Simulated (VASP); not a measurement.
All values below come from PBE GGA with D4 dispersion, VASP's PBE PAW potentials (set 64) (plane waves; VASP).

VASP ran on this input.

KPOINTS:
```
k-points along high-symmetry lines
10
Line-mode
Reciprocal
  0.000000   0.000000   0.000000 ! GAMMA
 -0.000000   0.500000   0.000000 ! M

 -0.000000   0.500000   0.000000 ! M
 -0.333333   0.666667   0.000000 ! K

 -0.333333   0.666667   0.000000 ! K
  0.000000   0.000000   0.000000 ! GAMMA

  0.000000   0.000000   0.000000 ! GAMMA
  0.000000   0.000000   0.500000 ! A

  0.000000   0.000000   0.500000 ! A
 -0.000000   0.500000   0.500000 ! L

 -0.000000   0.500000   0.500000 ! L
 -0.333333   0.666667   0.500000 ! H

 -0.333333   0.666667   0.500000 ! H
  0.000000   0.000000   0.500000 ! A

 -0.000000   0.500000   0.500000 ! L
 -0.000000   0.500000   0.000000 ! M

 -0.333333   0.666667   0.500000 ! H
 -0.333333   0.666667   0.000000 ! K
```

File POSCAR:
```
MnSb
1
    2.0024868700    -3.4684090751     0.0000000000
    2.0024868700     3.4684090751    -0.0000000000
   -0.0000000000    -0.0000000000     5.4837053951
Mn Sb
2 2
Direct
  0.0000000000   1.0000000000   0.5000000000
  0.0000000000   1.0000000000   0.0000000000
  0.3333330000   0.6666670000   0.2500000000
  0.6666670000   0.3333330000   0.7500000000
```

INCAR:
```
# general
SYSTEM  = MnSb
PREC    = Accurate
ENCUT   = 520
LREAL   = F
LASPH   = T
ICHARG  = 11

# electronic loop
EDIFF   = 1E-7
NELM    = 100
ALGO    = Normal
LMAXMIX = 4

# smearing
ISMEAR  = 0
SIGMA   = 0.05

# functional
GGA     = PE
IVDW    = 13

# spin
ISPIN   = 2
MAGMOM  = 3.0 3.0 -0.1 -0.1

# output
LWAVE   = F
LCHARG  = F
LORBIT  = 11
```

POTCAR, in this order: Mn_pv Sb (PBE.64 set). Program: vasp_std. Read from the step before: CHGCAR.

Output

### OSZICAR
```
       N       E                     dE             d eps       ncg     rms          rms(c)
DAV:   1     0.308767173563E+03    0.30877E+03   -0.19531E+04 10224   0.146E+03
DAV:   2    -0.109229218427E+02   -0.31969E+03   -0.30979E+03  9501   0.399E+02
DAV:   3    -0.255206627725E+02   -0.14598E+02   -0.14037E+02 10564   0.951E+01
DAV:   4    -0.258300532218E+02   -0.30939E+00   -0.30784E+00  9830   0.132E+01
DAV:   5    -0.258373597377E+02   -0.73065E-02   -0.73060E-02 10173   0.229E+00
DAV:   6    -0.258377117261E+02   -0.35199E-03   -0.35199E-03 10673   0.450E-01
DAV:   7    -0.258377242081E+02   -0.12482E-04   -0.12482E-04 10942   0.702E-02
DAV:   8    -0.258377244312E+02   -0.22306E-06   -0.22274E-06 10561   0.873E-03
DAV:   9    -0.258377244329E+02   -0.17444E-08   -0.23519E-08  6132   0.121E-03
   1 F= -.27730168E+02 E0= -.27727172E+02  d E =-.599205E-02  mag=     5.8803
```

### OUTCAR
```



 magnetization (x)

# of ion       s       p       d       tot
------------------------------------------
    1        0.035   0.025   2.877   2.936
    2        0.035   0.025   2.877   2.936
    3        0.010  -0.116   0.005  -0.101
    4        0.010  -0.116   0.005  -0.101
--------------------------------------------------
tot          0.091  -0.182   5.763   5.671
```
(Selected blocks of OUTCAR.)

File OUTCAR:
```
 val. band max:        9.2467630737   @ k =  -0.0741   0.5370   0.5000

 cond. band min:       9.2551589972   @ k =  -0.0000   0.0000   0.0000



 spin component 1

 k-point     1 :       0.0000    0.0000    0.0000
  band No.  band energies     occupation
      1     -40.5487      1.00000
      2     -40.5487      1.00000
      3     -40.5345      1.00000
      4     -40.5345      1.00000
      5     -40.2766      1.00000
      6     -40.1333      1.00000
      7      -3.1975      1.00000
      8       0.4914      1.00000
      9       2.9918      1.00000
     10       5.0007      1.00000
     11       5.0007      1.00000
     12       5.8614      1.00000
     13       6.2187      1.00000
     14       6.2187      1.00000
     15       6.6277      1.00000
     16       6.6277      1.00000
     17       7.6101      1.00000
     18       7.6101      1.00000
     19       9.2552      0.47415
     20       9.7605      0.00000
     21       9.7606      0.00000
     22      11.9345      0.00000
     23      11.9346      0.00000
     24      12.3139      0.00000
     25      12.3188      0.00000

 k-point     2 :       0.0000    0.0556    0.0000
  band No.  band energies     occupation
      1     -40.5488      1.00000
      2     -40.5488      1.00000
      3     -40.5346      1.00000
      4     -40.5345      1.00000
      5     -40.2766      1.00000
      6     -40.1333      1.00000
      7      -3.1606      1.00000
      8       0.4882      1.00000
      9       3.0344      1.00000
     10       5.0015      1.00000
     11       5.0128      1.00000
     12       5.8524      1.00000
     13       6.1952      1.00000
     14       6.2029      1.00000
     15       6.6018      1.00000
     16       6.6374      1.00000
     17       7.6026      1.00000
     18       7.6100      1.00000
     19       9.2422      0.61892
     20       9.4704      0.00000
     21       9.6409      0.00000
     22      11.5300      0.00000
...
```

The density is held fixed in this step, so its total energy and stress have no physical meaning. Unless said otherwise, spin-orbit coupling is left out, though it shifts the bands of the heavy elements here.

The compound is MnSb in the NiAs type structure. It was relaxed first, which changed the volume by -11 %.
